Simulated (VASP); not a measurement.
Output of a VASP run:

OSZICAR:
```
       N       E                     dE             d eps       ncg     rms          rms(c)
DAV:   1     0.349649829378E+02    0.34965E+02   -0.56761E+03   400   0.117E+03
DAV:   2    -0.592067696520E+01   -0.40886E+02   -0.38957E+02   514   0.183E+02
DAV:   3    -0.115436589470E+02   -0.56230E+01   -0.56095E+01   702   0.526E+01
DAV:   4    -0.117632058880E+02   -0.21955E+00   -0.21938E+00   594   0.115E+01
DAV:   5    -0.117657874134E+02   -0.25815E-02   -0.25814E-02   614   0.125E+00    0.276E+00
DAV:   6    -0.115807469784E+02    0.18504E+00   -0.30906E-01   422   0.243E+00    0.169E+00
DAV:   7    -0.115564248136E+02    0.24322E-01   -0.14921E-01   552   0.185E+00    0.682E-01
DAV:   8    -0.115594610836E+02   -0.30363E-02   -0.17245E-02   520   0.981E-01    0.185E-01
DAV:   9    -0.115594335416E+02    0.27542E-04   -0.12856E-03   570   0.195E-01    0.928E-02
DAV:  10    -0.115595814444E+02   -0.14790E-03   -0.23889E-04   436   0.113E-01    0.318E-02
DAV:  11    -0.115595823736E+02   -0.92926E-06   -0.15612E-05   558   0.349E-02    0.116E-02
DAV:  12    -0.115595839261E+02   -0.15525E-05   -0.26198E-06   430   0.130E-02    0.285E-03
DAV:  13    -0.115595838470E+02    0.79127E-07   -0.16814E-07   252   0.463E-03
   1 F= -.11559584E+02 E0= -.11559584E+02  d E =-.115596E+02
```

File OUTCAR:
```
------------------------ aborting loop because EDIFF is reached ----------------------------------------
  FORCE on cell =-STRESS in cart. coord.  units (eV):
  Direction    XX          YY          ZZ          XY          YZ          ZX
  --------------------------------------------------------------------------------------
  Total       -0.0077718     -0.0077718     -0.0077718      0.0000000     -0.0000000     -0.0000000
  in kB       -0.2366148     -0.2366148     -0.2366148      0.0000000     -0.0000000     -0.0000000
  external PRESSURE =      -0.2366148 kB  Pullay stress =       0.0000000 kB
  volume of cell :       52.62
      direct lattice vectors                 reciprocal lattice vectors
     0.000000000  2.974313680  2.974313680    -0.168106008  0.168106008  0.168106008
     2.974313680  0.000000000  2.974313680     0.168106008 -0.168106008  0.168106008
     2.974313680  2.974313680  0.000000000     0.168106008  0.168106008 -0.168106008
 POSITION                                       TOTAL-FORCE (eV/Angst)
 -----------------------------------------------------------------------------------
      1.48716      1.48716      1.48716         0.000000      0.000000      0.000000
      4.46147      4.46147      4.46147        -0.000000     -0.000000     -0.000000
      0.00000      0.00000      0.00000        -0.000000     -0.000000     -0.000000
 -----------------------------------------------------------------------------------
    total drift:                                0.000000     -0.000000      0.000000
  FREE ENERGIE OF THE ION-ELECTRON SYSTEM (eV)
  ---------------------------------------------------
  free  energy   TOTEN  =       -11.5595838470 eV

  energy  without entropy=      -11.5595838470  energy(sigma->0) =      -11.55958385

 reached required accuracy - stopping structural energy minimisation
```
(Selected blocks of OUTCAR.)

POSCAR:
```
Li2Se
1
    0.0000000000     2.9743136798     2.9743136798
    2.9743136798    -0.0000000000     2.9743136798
    2.9743136798     2.9743136798     0.0000000000
Li Se
2 1
Direct
  0.2500000000   0.2500000000   0.2500000000
  0.7500000000   0.7500000000   0.7500000000
  0.0000000000   0.0000000000   0.0000000000
```

Task: Write an INCAR and KPOINTS that could have produced this output.

Result: One answer among several that fit: the input of the run itself, PBEsol GGA, plane waves, VASP's PBE PAW potentials (set 64).

### INCAR
```
SYSTEM = Li2Se
PREC = Accurate
ENCUT = 520
EDIFF = 1E-6
NELM = 100
ALGO = Normal
LREAL = .FALSE.
LASPH = .TRUE.
ISMEAR = 0
SIGMA = 0.05
GGA = PS
LMAXMIX = 4
LWAVE = .FALSE.
LCHARG = .FALSE.
IBRION = 2
ISIF = 3
NSW = 60
EDIFFG = -0.01
```

KPOINTS:
```
Automatic
0
G
  7 7 7
```

POTCAR, in this order: Li_sv Se (PBE.64 set). Program: vasp_std.

The compound is Li2Se in the antifluorite structure. It was relaxed first. The start is the result of an earlier pass.
